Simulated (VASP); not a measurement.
**SmSb with r2SCAN + rVV10 + U: from relaxation to properties**

Wanted: the relaxed cell of SmSb and its properties. The steps: magnetic order: ferromagnetic, magnetic order: antiferromagnetic, q = (0, 0, 1/2), magnetic order: antiferromagnetic, q = (1/2, 1/2, 0), the orders side by side, full relaxation (r2SCAN + rVV10 + U), second relaxation and density, ELF and potential (r2SCAN + rVV10 + U). The start is a cell from a database of measured crystal structures.

Program: VASP 6.6.1. Level of theory: r2SCAN with rVV10, DFT+U (Sm f 7 eV), spin-polarised from a ferromagnetic start (one magnetic atom a cell); plane waves and PAW (Sm, Sb), in the first sound run; inputs show where later runs differ. Results are calculated unless marked as measured.

### Step 1. The structure

Symmetry: Fm-3m, No. 225, cubic system. The conventional cell has a = 6.268 Å, b = 6.268 Å, c = 6.268 Å, α = 90.00°, β = 90.00°, γ = 90.00°. Sm has 6 Sb at 3.13 Å nearest. Nearest to Sb lie 6 Sm at 3.13 Å. Farther neighbours are not listed.

As a file:

```xyz
2
Lattice="0.0000 3.1340 3.1340 3.1340 0.0000 3.1340 3.1340 3.1340 0.0000" Properties=species:S:1:pos:R:3 pbc="T T T"
Sm    3.1340    3.1340    3.1340
Sb    0.0000    0.0000    0.0000
```

### Step 2. Magnetic order: ferromagnetic

The properties of a magnet depend on its order, so a few collinear patterns are compared first on the cell as listed, beginning with all moments parallel. r2SCAN adds the kinetic-energy density, costs more than a GGA and is run with LASPH. LUSE_VDW switches on a nonlocal correlation term for dispersion. A Hubbard U penalises fractional filling of the localised shell, which semilocal functionals favour.

File INCAR:

```
SYSTEM = SmSb
PREC = Accurate
ENCUT = 450
EDIFF = 1E-06
NELM = 150
ISMEAR = 0
SIGMA = 0.05
LREAL = .FALSE.
ALGO = Normal
METAGGA = R2SCAN
LUSE_VDW = .TRUE.
IVDW_NL = 2
BPARAM = 11.95
CPARAM = 0.0093
LASPH = .TRUE.
NBANDS = 20
ISPIN = 2
MAGMOM = 5 0
LDAU = .TRUE.
LDAUTYPE = 2
LDAUL = 3 -1
LDAUU = 7 0
LDAUJ = 0 0
LDAUPRINT = 1
LMAXMIX = 6
AMIX = 0.2
BMIX = 1E-04
AMIX_MAG = 0.8
BMIX_MAG = 1E-04
LORBIT = 11
LWAVE = .FALSE.
LCHARG = .FALSE.
KPAR = 4
ISIF = 2
```

File POSCAR:

```
SmSb
1.0
    0.0000000000      3.1340000000      3.1340000000
    3.1340000000      0.0000000000      3.1340000000
    3.1340000000      3.1340000000      0.0000000000
Sm Sb
1 1
Direct
    0.5000000000      0.5000000000      0.5000000000
    0.0000000000      0.0000000000      0.0000000000
```

File KPOINTS:

```
Automatic mesh
0
Gamma
6 6 6
0 0 0
```

Potentials, in the order of the species: Sm and Sb (PBE family, release 64).

Started as:

```
$ mpirun -np 4 vasp_std
```

Log:

```text
[banner, memory and clock lines left out]
running    4 mpi-ranks, on    1 nodes
 distrk:  each k-point on    1 cores,    4 groups
 distr:  one band on    1 cores,    1 groups

 POSCAR found type information on POSCAR SmSb
 POSCAR found :  2 types and       2 ions
|                                                                             |
|               ----> ADVICE to this user running VASP <----                  |
|                                                                             |
|     You have switched on vdW-DFT.                                           |
|     This routine was written and supplied by Jiri Klimes. We recommend      |
|     that you carefully read and cite the following publications:            |
|       J. Klimes, D.R. Bowler, A. Michelides                                 |
|          J. Phys.: Cond Matt. 22 022201 (2010)                              |
|       J. Klimes, D.R. Bowler, A. Michelides                                 |
|          Phys. Rev. B. 83, 195131 (2011)                                    |
|     and references therein.                                                 |
|                                                                             |

|                                                                             |
|               ----> ADVICE to this user running VASP <----                  |
|                                                                             |
|     You enforced a specific xc type in the INCAR file but a different       |
|     [... a line on the potential file left out ...]
|     I HOPE YOU KNOW WHAT YOU ARE DOING!                                     |
|                                                                             |

 LDA part: xc-table for (None), standard interpolation
 POSCAR, INCAR and KPOINTS ok, starting setup
 FFT: planning ... GRIDC
 FFT: planning ... GRID_SOFT
 FFT: planning ... GRID
 WAVECAR not read
 entering main loop
       N       E                     dE             d eps       ncg     rms          rms(c)
Total rVV10 correction in eV:      0.5691151    26.3321559
Total rVV10 correction in eV:      0.5691151    26.3321559
Total rVV10 correction in eV:      0.5691151    26.3321559
Total rVV10 correction in eV:      0.5691151    26.3321559
DAV:   1     0.884251090749E+02    0.88425E+02   -0.70991E+03  1640   0.317E+03
DAV:   2    -0.371604932704E+02   -0.12559E+03   -0.11602E+03  1736   0.330E+02
DAV:   3    -0.565378378126E+02   -0.19377E+02   -0.18982E+02  2148   0.115E+02
DAV:   4    -0.588213520267E+02   -0.22835E+01   -0.22168E+01  2528   0.316E+01
DAV:   5    -0.590291454770E+02   -0.20779E+00   -0.20650E+00  2104   0.947E+00    0.760E+01
Total rVV10 correction in eV:      0.5594037    26.3321562
Total rVV10 correction in eV:      0.5594037    26.3321562
Total rVV10 correction in eV:      0.5594037    26.3321562
Total rVV10 correction in eV:      0.5594037    26.3321562
DAV:   6    -0.638807467392E+02   -0.48516E+01   -0.44486E+01  1624   0.131E+02    0.488E+01
Total rVV10 correction in eV:      0.5723219    26.3321567
Total rVV10 correction in eV:      0.5723219    26.3321567
Total rVV10 correction in eV:      0.5723219    26.3321567
Total rVV10 correction in eV:      0.5723219    26.3321567
DAV:   7    -0.601722108528E+02    0.37085E+01   -0.55477E+00  1772   0.483E+01    0.343E+01
Total rVV10 correction in eV:      0.5803541    26.3321567
Total rVV10 correction in eV:      0.5803541    26.3321567
Total rVV10 correction in eV:      0.5803541    26.3321567
Total rVV10 correction in eV:      0.5803541    26.3321567
DAV:   8    -0.600456008334E+02    0.12661E+00   -0.89040E+00  2208   0.590E+01    0.228E+01
Total rVV10 correction in eV:      0.5796540    26.3321561
Total rVV10 correction in eV:      0.5796540    26.3321561
Total rVV10 correction in eV:      0.5796540    26.3321561
Total rVV10 correction in eV:      0.5796540    26.3321561
DAV:   9    -0.602542890392E+02   -0.20869E+00   -0.74332E-01  2300   0.151E+01    0.204E+01
Total rVV10 correction in eV:      0.5826002    26.3321561
Total rVV10 correction in eV:      0.5826002    26.3321561
Total rVV10 correction in eV:      0.5826002    26.3321561
Total rVV10 correction in eV:      0.5826002    26.3321561
DAV:  10    -0.619408610627E+02   -0.16866E+01   -0.22706E+00  2200   0.461E+01    0.139E+01
Total rVV10 correction in eV:      0.5865346    26.3321561
Total rVV10 correction in eV:      0.5865346    26.3321561
Total rVV10 correction in eV:      0.5865346    26.3321561
Total rVV10 correction in eV:      0.5865346    26.3321561
DAV:  11    -0.621494172817E+02   -0.20856E+00   -0.21282E-01  2168   0.103E+01    0.115E+01
Total rVV10 correction in eV:      0.5932797    26.3321561
Total rVV10 correction in eV:      0.5932797    26.3321561
Total rVV10 correction in eV:      0.5932797    26.3321561
Total rVV10 correction in eV:      0.5932797    26.3321561
DAV:  12    -0.625573556096E+02   -0.40794E+00   -0.71045E-01  1852   0.168E+01    0.101E+01
Total rVV10 correction in eV:      0.5978876    26.3321560
Total rVV10 correction in eV:      0.5978876    26.3321560
Total rVV10 correction in eV:      0.5978876    26.3321560
Total rVV10 correction in eV:      0.5978876    26.3321560
DAV:  13    -0.623493480439E+02    0.20801E+00   -0.25891E-01  1972   0.229E+01    0.781E+00
Total rVV10 correction in eV:      0.5986087    26.3321560
Total rVV10 correction in eV:      0.5986087    26.3321560
Total rVV10 correction in eV:      0.5986087    26.3321560
Total rVV10 correction in eV:      0.5986087    26.3321560
DAV:  14    -0.622194063253E+02    0.12994E+00   -0.83758E-01  2092   0.141E+01    0.406E+00
Total rVV10 correction in eV:      0.5985058    26.3321561
Total rVV10 correction in eV:      0.5985058    26.3321561
Total rVV10 correction in eV:      0.5985058    26.3321561
Total rVV10 correction in eV:      0.5985058    26.3321561
DAV:  15    -0.623770667585E+02   -0.15766E+00   -0.78336E-02  2368   0.366E+00    0.379E+00
Total rVV10 correction in eV:      0.5983853    26.3321561
Total rVV10 correction in eV:      0.5983853    26.3321561
Total rVV10 correction in eV:      0.5983853    26.3321561
Total rVV10 correction in eV:      0.5983853    26.3321561
DAV:  16    -0.624694832999E+02   -0.92417E-01   -0.20343E-02  2072   0.370E+00    0.258E+00
Total rVV10 correction in eV:      0.5968084    26.3321561
Total rVV10 correction in eV:      0.5968084    26.3321561
Total rVV10 correction in eV:      0.5968084    26.3321561
Total rVV10 correction in eV:      0.5968084    26.3321561
DAV:  17    -0.625561910536E+02   -0.86708E-01   -0.54735E-02  2048   0.676E+00    0.110E+00
Total rVV10 correction in eV:      0.5962439    26.3321561
Total rVV10 correction in eV:      0.5962439    26.3321561
Total rVV10 correction in eV:      0.5962439    26.3321561
Total rVV10 correction in eV:      0.5962439    26.3321561
DAV:  18    -0.625740684741E+02   -0.17877E-01   -0.16700E-02  2380   0.262E+00    0.580E-01
Total rVV10 correction in eV:      0.5962170    26.3321561
Total rVV10 correction in eV:      0.5962170    26.3321561
Total rVV10 correction in eV:      0.5962170    26.3321561
Total rVV10 correction in eV:      0.5962170    26.3321561
DAV:  19    -0.625750707207E+02   -0.10022E-02   -0.24497E-03  2356   0.379E-01    0.654E-01
Total rVV10 correction in eV:      0.5961844    26.3321561
Total rVV10 correction in eV:      0.5961844    26.3321561
Total rVV10 correction in eV:      0.5961844    26.3321561
Total rVV10 correction in eV:      0.5961844    26.3321561
DAV:  20    -0.625743553382E+02    0.71538E-03   -0.49018E-04  2104   0.578E-01    0.685E-01
Total rVV10 correction in eV:      0.5961326    26.3321561
Total rVV10 correction in eV:      0.5961326    26.3321561
Total rVV10 correction in eV:      0.5961326    26.3321561
Total rVV10 correction in eV:      0.5961326    26.3321561
DAV:  21    -0.625754505228E+02   -0.10952E-02   -0.69925E-05  2340   0.212E-01    0.690E-01
Total rVV10 correction in eV:      0.5960939    26.3321561
Total rVV10 correction in eV:      0.5960939    26.3321561
Total rVV10 correction in eV:      0.5960939    26.3321561
Total rVV10 correction in eV:      0.5960939    26.3321561
DAV:  22    -0.625787695615E+02   -0.33190E-02   -0.11693E-03  2124   0.805E-01    0.949E-01
Total rVV10 correction in eV:      0.5960174    26.3321561
Total rVV10 correction in eV:      0.5960174    26.3321561
Total rVV10 correction in eV:      0.5960174    26.3321561
Total rVV10 correction in eV:      0.5960174    26.3321561
DAV:  23    -0.625811006694E+02   -0.23311E-02   -0.59707E-04  2128   0.895E-01    0.109E+00
Total rVV10 correction in eV:      0.5960174    26.3321561
Total rVV10 correction in eV:      0.5960174    26.3321561
Total rVV10 correction in eV:      0.5960174    26.3321561
Total rVV10 correction in eV:      0.5960174    26.3321561
DAV:  24    -0.625812841679E+02   -0.18350E-03   -0.11428E-04  2368   0.128E-01    0.119E+00
Total rVV10 correction in eV:      0.5959524    26.3321561
Total rVV10 correction in eV:      0.5959524    26.3321561
Total rVV10 correction in eV:      0.5959524    26.3321561
Total rVV10 correction in eV:      0.5959524    26.3321561
DAV:  25    -0.625819408380E+02   -0.65667E-03   -0.15670E-04  1996   0.352E-01    0.801E-01
Total rVV10 correction in eV:      0.5959354    26.3321561
Total rVV10 correction in eV:      0.5959354    26.3321561
Total rVV10 correction in eV:      0.5959354    26.3321561
Total rVV10 correction in eV:      0.5959354    26.3321561
DAV:  26    -0.625821362687E+02   -0.19543E-03   -0.20149E-04  2060   0.260E-01    0.500E-01
Total rVV10 correction in eV:      0.5959635    26.3321561
Total rVV10 correction in eV:      0.5959635    26.3321561
Total rVV10 correction in eV:      0.5959635    26.3321561
Total rVV10 correction in eV:      0.5959635    26.3321561
DAV:  27    -0.625832857920E+02   -0.11495E-02   -0.38729E-04  1972   0.776E-01    0.425E-01
Total rVV10 correction in eV:      0.5960065    26.3321561
Total rVV10 correction in eV:      0.5960065    26.3321561
Total rVV10 correction in eV:      0.5960065    26.3321561
Total rVV10 correction in eV:      0.5960065    26.3321561
DAV:  28    -0.625839618955E+02   -0.67610E-03   -0.60493E-04  2284   0.832E-01    0.295E-01
Total rVV10 correction in eV:      0.5960502    26.3321561
Total rVV10 correction in eV:      0.5960502    26.3321561
Total rVV10 correction in eV:      0.5960502    26.3321561
Total rVV10 correction in eV:      0.5960502    26.3321561
DAV:  29    -0.625842593228E+02   -0.29743E-03   -0.33305E-04  2348   0.543E-01    0.232E-01
Total rVV10 correction in eV:      0.5960407    26.3321561
Total rVV10 correction in eV:      0.5960407    26.3321561
Total rVV10 correction in eV:      0.5960407    26.3321561
Total rVV10 correction in eV:      0.5960407    26.3321561
DAV:  30    -0.625845109885E+02   -0.25167E-03   -0.64218E-04  1916   0.961E-01    0.181E-01
Total rVV10 correction in eV:      0.5960059    26.3321561
Total rVV10 correction in eV:      0.5960059    26.3321561
Total rVV10 correction in eV:      0.5960059    26.3321561
Total rVV10 correction in eV:      0.5960059    26.3321561
DAV:  31    -0.625845117822E+02   -0.79375E-06   -0.26757E-04  2212   0.450E-01    0.668E-02
Total rVV10 correction in eV:      0.5960156    26.3321561
Total rVV10 correction in eV:      0.5960156    26.3321561
Total rVV10 correction in eV:      0.5960156    26.3321561
Total rVV10 correction in eV:      0.5960156    26.3321561
DAV:  32    -0.625845398121E+02   -0.28030E-04   -0.27061E-05  2324   0.144E-01    0.922E-02
Total rVV10 correction in eV:      0.5960350    26.3321561
Total rVV10 correction in eV:      0.5960350    26.3321561
Total rVV10 correction in eV:      0.5960350    26.3321561
Total rVV10 correction in eV:      0.5960350    26.3321561
DAV:  33    -0.625845504113E+02   -0.10599E-04   -0.16057E-05  2224   0.131E-01    0.433E-02
Total rVV10 correction in eV:      0.5960505    26.3321561
Total rVV10 correction in eV:      0.5960505    26.3321561
Total rVV10 correction in eV:      0.5960505    26.3321561
Total rVV10 correction in eV:      0.5960505    26.3321561
DAV:  34    -0.625845513314E+02   -0.92016E-06   -0.61406E-06  1800   0.208E-02
Total rVV10 correction in eV:      0.5960623    26.3321561
Total rVV10 correction in eV:      0.5960623    26.3321561
Total rVV10 correction in eV:      0.5960623    26.3321561
Total rVV10 correction in eV:      0.5960623    26.3321561
Total rVV10 correction in eV:      0.5960475    26.3321561
Total rVV10 correction in eV:      0.5960475    26.3321561
Total rVV10 correction in eV:      0.5960475    26.3321561
Total rVV10 correction in eV:      0.5960475    26.3321561
   1 F= -.62584551E+02 E0= -.62582027E+02  d E =-.504895E-02  mag=     5.7865
```

It took 2.8 min on 4 MPI ranks of Intel Xeon Platinum 8488C (Sapphire Rapids), shared host; peak memory 1.4 GiB.

Lines that name or quote the potential files are left out of all logs, and their timing lines are given in words.

(Continued in part 2 of 11.)

[Lines on the potential files, build, host, timing and source positions are cut from VASP's logs without a mark.]

[Logs are printed without paths, hosts, clocks, repeated set-up lines and the standing remarks that a program may print on its own settings, such as how far it seeks lower states.]

[Hosts, paths, dates, database ids (printed as entryN), source tags and the programs' standing remarks are cut or masked in the printed files.]

[A measured line is paired with the nearest computed mode of its activity, which favours agreement.]

[In band tables of VASP the shares of atoms and orbitals are scaled to a sum of 1 inside the atoms' spheres.]
